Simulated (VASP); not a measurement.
Here is the system:

```
Sn
1.0
    0.00000     3.32622     3.32622
    3.32622     0.00000     3.32622
    3.32622     3.32622     0.00000
Sn
2
Direct
  0.00000   0.00000   0.00000
  0.25000   0.25000   0.25000
```

These are PBE GGA, VASP's PBE PAW potentials (set 64) (plane waves; VASP 6.6.1) values and carry that method's errors. Numerical set-up: 480 eV cut-off, 10×10×10 Γ-centred mesh, first-order Methfessel-Paxton smearing of 0.10 eV, potentials Sn_d.

Each row applies one change to this cell, which was relaxed at other settings and keeps the small stress of the first row; at a fixed cut-off the stress holds a Pulay part, so it need not integrate to ΔE exactly. Stress is in GPa, positive when the cell is compressed.

```csv
change,ΔE (meV/atom),σxx,σyy,σzz,"largest shear component, with its sign (GPa)",largest force (eV/Å)
none,0.0,0.03,0.03,0.03,0.00,0.000
uniaxial strain of -3.0 % along x,…,…,…,…,…,…
atom 2 (Sn) moved by 0.100 Å along z,…,…,…,…,…,…
atom 2 (Sn) moved by -0.025 Å along y,0.8,0.04,0.04,0.04,0.41,0.146
biaxial strain of +0.5 % in the xy plane,0.3,-0.36,-0.36,-0.24,0.00,0.000
atom 2 (Sn) moved by -0.050 Å along x,3.6,0.06,0.07,0.07,0.82,0.307
atom 2 (Sn) moved by -0.025 Å along x,0.8,0.04,0.04,0.04,0.41,0.146
uniaxial strain of +2.0 % along z,2.0,-0.48,-0.48,-0.97,0.00,0.000
```

Q: Fill in the missing entries.

A: 
- uniaxial strain of -3.0 % along x, ΔE (meV/atom): 6.0
- uniaxial strain of -3.0 % along x, σxx: 1.72
- uniaxial strain of -3.0 % along x, σyy: 0.93
- uniaxial strain of -3.0 % along x, σzz: 0.93
- uniaxial strain of -3.0 % along x, largest shear component, with its sign (GPa): 0.00
- uniaxial strain of -3.0 % along x, largest force (eV/Å): 0.000
- atom 2 (Sn) moved by 0.100 Å along z, ΔE (meV/atom): 15.5
- atom 2 (Sn) moved by 0.100 Å along z, σxx: 0.23
- atom 2 (Sn) moved by 0.100 Å along z, σyy: 0.23
- atom 2 (Sn) moved by 0.100 Å along z, σzz: 0.06
- atom 2 (Sn) moved by 0.100 Å along z, largest shear component, with its sign (GPa): -1.62
- atom 2 (Sn) moved by 0.100 Å along z, largest force (eV/Å): 0.647

Failed runs are left out, and for metals the shear rows, which the mesh's noise covers.

The compound is Sn in the diamond structure, grey tin, stable below 13 °C.
